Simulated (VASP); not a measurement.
A convergence study with VASP on La$_{2}$O$_{3}$ (a-type): one setting is varied, all else stays as given below, so the limit is that of these other settings.

```xyz
5
Lattice="1.9700 -3.4121 0.0000 1.9700 3.4121 0.0000 0.0000 0.0000 6.1300" Properties=species:S:1:pos:R:3 pbc="T T T"
La     1.9700     1.1374     1.5141
La     1.9700    -1.1374     4.6159
O      0.0000     0.0000     0.0000
O      1.9700     1.1374     3.9661
O      1.9700    -1.1374     2.1639
```

The numbers are results of PBE GGA, VASP's PBE PAW potentials (set 64) (plane waves; VASP 6.6.1), not measurements. The tightest run used: 700 eV cut-off, 11×11×6 Monkhorst-Pack mesh, Gaussian smearing of 0.050 eV, potentials La O.

```csv
setting,E (eV/atom),pressure (GPa),largest force (eV/Å),irreducible k-points
1×1×1 mesh,-8.9101,-13.72,1.339,1
2×2×1 mesh,-8.3031,1.42,0.408,2
3×3×2 mesh,-8.3694,0.25,0.061,4
```

These are the cheaper rows. Estimate the results at 11×11×6 mesh, and how far the last row shown lies from them.

```tsv
quantity	tightest run	last row shown is off by
E (eV/atom)	-8.3678	-0.0016
pressure (GPa)	0.65	-0.41
largest force (eV/Å)	0.070	-0.009
```

The compound is La2O3 in the a-type structure. The cell was not relaxed at this level.
